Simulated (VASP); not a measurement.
OSZICAR of a VASP run on CdS:

File OSZICAR:
```
...
DAV:  10    -0.354730000317E+02   -0.78213E-04   -0.61802E-06   904   0.755E-03    0.992E-03
DAV:  11    -0.354732217816E+02   -0.22175E-03   -0.56016E-05   968   0.158E-02    0.903E-03
DAV:  12    -0.354732595229E+02   -0.37741E-04   -0.33096E-06   928   0.642E-03    0.677E-03
DAV:  13    -0.354733099601E+02   -0.50437E-04   -0.60311E-06   864   0.581E-03    0.200E-03
DAV:  14    -0.354733517529E+02   -0.41793E-04   -0.59312E-06   896   0.442E-03    0.161E-03
DAV:  15    -0.354733578142E+02   -0.60613E-05   -0.34135E-07   888   0.147E-03
   3 F= -.35473358E+02 E0= -.35473358E+02  d E =-.460286E+00
       N       E                     dE             d eps       ncg     rms          rms(c)
DAV:   1    -0.355177408312E+02   -0.44389E-01   -0.89971E+01  1152   0.356E+01    0.157E+00
DAV:   2    -0.355837701846E+02   -0.66029E-01   -0.75940E-01  1304   0.382E+00    0.693E-01
DAV:   3    -0.355823717045E+02    0.13985E-02   -0.12469E-02  1344   0.558E-01    0.496E-01
DAV:   4    -0.355814490445E+02    0.92266E-03   -0.20870E-03  1320   0.205E-01    0.298E-01
DAV:   5    -0.355812642996E+02    0.18474E-03   -0.17336E-03  1392   0.173E-01    0.667E-02
DAV:   6    -0.355813068793E+02   -0.42580E-04   -0.26249E-04  1296   0.750E-02    0.564E-02
DAV:   7    -0.355813200292E+02   -0.13150E-04   -0.17002E-05  1000   0.156E-02    0.379E-02
DAV:   8    -0.355813515788E+02   -0.31550E-04   -0.16384E-05   880   0.130E-02    0.201E-02
DAV:   9    -0.355813841172E+02   -0.32538E-04   -0.95355E-06   896   0.102E-02    0.539E-03
DAV:  10    -0.355814063620E+02   -0.22245E-04   -0.30393E-06   864   0.636E-03    0.496E-03
DAV:  11    -0.355814223402E+02   -0.15978E-04   -0.15002E-06   904   0.379E-03    0.324E-03
DAV:  12    -0.355814426470E+02   -0.20307E-04   -0.24677E-06   864   0.321E-03    0.218E-03
DAV:  13    -0.355814525289E+02   -0.98820E-05   -0.10460E-06   880   0.211E-03
   4 F= -.35581453E+02 E0= -.35581453E+02  d E =-.108095E+00
       N       E                     dE             d eps       ncg     rms          rms(c)
DAV:   1    -0.349830300479E+02    0.59841E+00   -0.76136E+02  1152   0.108E+02    0.669E+00
DAV:   2    -0.357475237934E+02   -0.76449E+00   -0.84524E+00  1304   0.159E+01    0.312E+00
DAV:   3    -0.357353502139E+02    0.12174E-01   -0.11966E-01  1344   0.203E+00    0.203E+00
DAV:   4    -0.357292745999E+02    0.60756E-02   -0.15903E-02  1320   0.486E-01    0.138E+00
DAV:   5    -0.357273106565E+02    0.19639E-02   -0.13787E-02  1336   0.558E-01    0.250E-01
DAV:   6    -0.357277764604E+02   -0.46580E-03   -0.29781E-03  1312   0.245E-01    0.163E-01
DAV:   7    -0.357278494857E+02   -0.73025E-04   -0.12825E-04  1152   0.496E-02    0.124E-01
DAV:   8    -0.357279927276E+02   -0.14324E-03   -0.10253E-04  1136   0.386E-02    0.681E-02
DAV:   9    -0.357281359149E+02   -0.14319E-03   -0.62710E-05  1104   0.261E-02    0.218E-02
DAV:  10    -0.357282074664E+02   -0.71552E-04   -0.97174E-06   896   0.121E-02    0.111E-02
DAV:  11    -0.357282778044E+02   -0.70338E-04   -0.11046E-05   928   0.102E-02    0.471E-03
DAV:  12    -0.357283587273E+02   -0.80923E-04   -0.12829E-05   912   0.794E-03    0.559E-03
DAV:  13    -0.357283872084E+02   -0.28481E-04   -0.24371E-06   912   0.377E-03    0.333E-03
DAV:  14    -0.357284235406E+02   -0.36332E-04   -0.60777E-06   864   0.481E-03    0.179E-03
DAV:  15    -0.357284319991E+02   -0.84585E-05   -0.13145E-06   896   0.268E-03
   5 F= -.35728432E+02 E0= -.35728432E+02  d E =-.255074E+00
       N       E                     dE             d eps       ncg     rms          rms(c)
DAV:   1    -0.357218211852E+02    0.66024E-02   -0.39915E+01  1152   0.234E+01    0.110E+00
DAV:   2    -0.357503167489E+02   -0.28496E-01   -0.32672E-01  1328   0.243E+00    0.473E-01
DAV:   3    -0.357493814945E+02    0.93525E-03   -0.50427E-03  1368   0.359E-01    0.361E-01
DAV:   4    -0.357488732123E+02    0.50828E-03   -0.13165E-03  1384   0.194E-01    0.183E-01
DAV:   5    -0.357488275635E+02    0.45649E-04   -0.58271E-04  1376   0.114E-01    0.419E-02
DAV:   6    -0.357488424204E+02   -0.14857E-04   -0.81407E-05  1224   0.389E-02    0.414E-02
DAV:   7    -0.357488504847E+02   -0.80642E-05   -0.78131E-06   816   0.163E-02
   6 F= -.35748850E+02 E0= -.35748850E+02  d E =-.204185E-01
       N       E                     dE             d eps       ncg     rms          rms(c)
DAV:   1    -0.357414724098E+02    0.73700E-02   -0.16153E+01  1152   0.149E+01    0.703E-01
DAV:   2    -0.357528124722E+02   -0.11340E-01   -0.13063E-01  1320   0.150E+00    0.301E-01
DAV:   3    -0.357524391472E+02    0.37332E-03   -0.20541E-03  1368   0.225E-01    0.229E-01
DAV:   4    -0.357522212789E+02    0.21787E-03   -0.62428E-04  1392   0.135E-01    0.107E-01
DAV:   5    -0.357522301836E+02   -0.89047E-05   -0.24765E-04  1368   0.733E-02    0.300E-02
DAV:   6    -0.357522404544E+02   -0.10271E-04   -0.21777E-05  1016   0.216E-02    0.257E-02
DAV:   7    -0.357522505855E+02   -0.10131E-04   -0.51819E-06   848   0.138E-02    0.150E-02
DAV:   8    -0.357522685025E+02   -0.17917E-04   -0.82502E-06   824   0.117E-02    0.426E-03
DAV:   9    -0.357522732658E+02   -0.47632E-05   -0.13477E-06   800   0.536E-03
   7 F= -.35752273E+02 E0= -.35752273E+02  d E =-.238413E-01
       N       E                     dE             d eps       ncg     rms          rms(c)
DAV:   1    -0.357447610636E+02    0.75074E-02   -0.31146E+01  1152   0.210E+01    0.821E-01
DAV:   2    -0.357645814527E+02   -0.19820E-01   -0.22392E-01  1296   0.202E+00    0.351E-01
DAV:   3    -0.357642260700E+02    0.35538E-03   -0.29141E-03  1360   0.265E-01    0.264E-01
DAV:   4    -0.357639900779E+02    0.23599E-03   -0.84641E-04  1312   0.130E-01    0.125E-01
DAV:   5    -0.357640216539E+02   -0.31576E-04   -0.33440E-04  1376   0.711E-02    0.290E-02
DAV:   6    -0.357640257447E+02   -0.40908E-05   -0.19916E-05   960   0.167E-02
   8 F= -.35764026E+02 E0= -.35764026E+02  d E =-.117525E-01
       N       E                     dE             d eps       ncg     rms          rms(c)
DAV:   1    -0.357389750944E+02    0.25047E-01   -0.48310E+01  1152   0.262E+01    0.104E+00
DAV:   2    -0.357701186889E+02   -0.31144E-01   -0.35130E-01  1296   0.257E+00    0.440E-01
DAV:   3    -0.357695748442E+02    0.54384E-03   -0.45569E-03  1344   0.339E-01    0.329E-01
DAV:   4    -0.357692186899E+02    0.35615E-03   -0.11866E-03  1312   0.150E-01    0.164E-01
DAV:   5    -0.357692571656E+02   -0.38476E-04   -0.53299E-04  1368   0.888E-02    0.344E-02
DAV:   6    -0.357692632178E+02   -0.60521E-05   -0.38807E-05  1032   0.235E-02
   9 F= -.35769263E+02 E0= -.35769263E+02  d E =-.169900E-01
       N       E                     dE             d eps       ncg     rms          rms(c)
DAV:   1    -0.357547309489E+02    0.14526E-01   -0.26639E+01  1152   0.199E+01    0.110E+00
DAV:   2    -0.357778581186E+02   -0.23127E-01   -0.26470E-01  1304   0.209E+00    0.459E-01
DAV:   3    -0.357771325014E+02    0.72562E-03   -0.39136E-03  1368   0.289E-01    0.344E-01
DAV:   4    -0.357766452814E+02    0.48722E-03   -0.16270E-03  1304   0.149E-01    0.171E-01
DAV:   5    -0.357766523563E+02   -0.70749E-05   -0.51385E-04  1360   0.812E-02    0.492E-02
DAV:   6    -0.357766540819E+02   -0.17256E-05   -0.53513E-05  1080   0.261E-02
  10 F= -.35776654E+02 E0= -.35776654E+02  d E =-.739086E-02
       N       E                     dE             d eps       ncg     rms          rms(c)
DAV:   1    -0.357764528004E+02    0.19956E-03   -0.29635E-01  1152   0.209E+00    0.121E-01
DAV:   2    -0.357767217692E+02   -0.26897E-03   -0.30743E-03  1304   0.218E-01    0.480E-02
DAV:   3    -0.357767173297E+02    0.44395E-05   -0.45601E-05  1136   0.304E-02    0.362E-02
DAV:   4    -0.357767193998E+02   -0.20701E-05   -0.25127E-05   936   0.194E-02
  11 F= -.35776719E+02 E0= -.35776719E+02  d E =-.745618E-02
       N       E                     dE             d eps       ncg     rms          rms(c)
DAV:   1    -0.357670905671E+02    0.96268E-02   -0.12629E+01  1152   0.135E+01    0.899E-01
DAV:   2    -0.357802159775E+02   -0.13125E-01   -0.14814E-01  1288   0.152E+00    0.368E-01
DAV:   3    -0.357797752240E+02    0.44075E-03   -0.21032E-03  1352   0.216E-01    0.280E-01
DAV:   4    -0.357795322117E+02    0.24301E-03   -0.17062E-03  1328   0.183E-01    0.102E-01
DAV:   5    -0.357795684135E+02   -0.36202E-04   -0.41092E-04  1240   0.105E-01    0.332E-02
DAV:   6    -0.357795648214E+02    0.35921E-05   -0.12968E-05   872   0.138E-02
  12 F= -.35779565E+02 E0= -.35779565E+02  d E =-.284542E-02
       N       E                     dE             d eps       ncg     rms          rms(c)
DAV:   1    -0.357794596565E+02    0.10876E-03   -0.16049E-01  1152   0.152E+00    0.863E-02
DAV:   2    -0.357796198937E+02   -0.16024E-03   -0.17893E-03  1288   0.167E-01    0.439E-02
DAV:   3    -0.357796147093E+02    0.51843E-05   -0.24718E-05  1016   0.236E-02    0.327E-02
DAV:   4    -0.357796119216E+02    0.27878E-05   -0.28582E-05   968   0.245E-02
  13 F= -.35779612E+02 E0= -.35779612E+02  d E =-.289252E-02
       N       E                     dE             d eps       ncg     rms          rms(c)
DAV:   1    -0.357784911151E+02    0.11236E-02   -0.26852E+00  1152   0.615E+00    0.336E-01
DAV:   2    -0.357806208678E+02   -0.21298E-02   -0.24755E-02  1304   0.633E-01    0.131E-01
DAV:   3    -0.357805667738E+02    0.54094E-04   -0.41869E-04  1352   0.915E-02    0.967E-02
DAV:   4    -0.357805289744E+02    0.37799E-04   -0.15032E-04  1216   0.567E-02    0.442E-02
DAV:   5    -0.357805317381E+02   -0.27637E-05   -0.46661E-05  1136   0.292E-02
  14 F= -.35780532E+02 E0= -.35780532E+02  d E =-.919817E-03
```

Which electronic solver shows in the log?

It is blocked Davidson (ALGO = Normal, or the opening steps of other solvers). The INCAR had ALGO = Normal.

Can the final energy be trusted as converged?

The calculation finished and met its thresholds. It stopped with EDIFF = 1E-5, NELM = 100, NSW = 50 and EDIFFG = -0.03 after 14 ionic steps (PBE GGA, plane waves, VASP's PBE PAW potentials (set 64)).

The cell is a thin slab with vacuum, built from CdS (zinc blende, a metastable form; wurtzite is the usual one): (110) face.
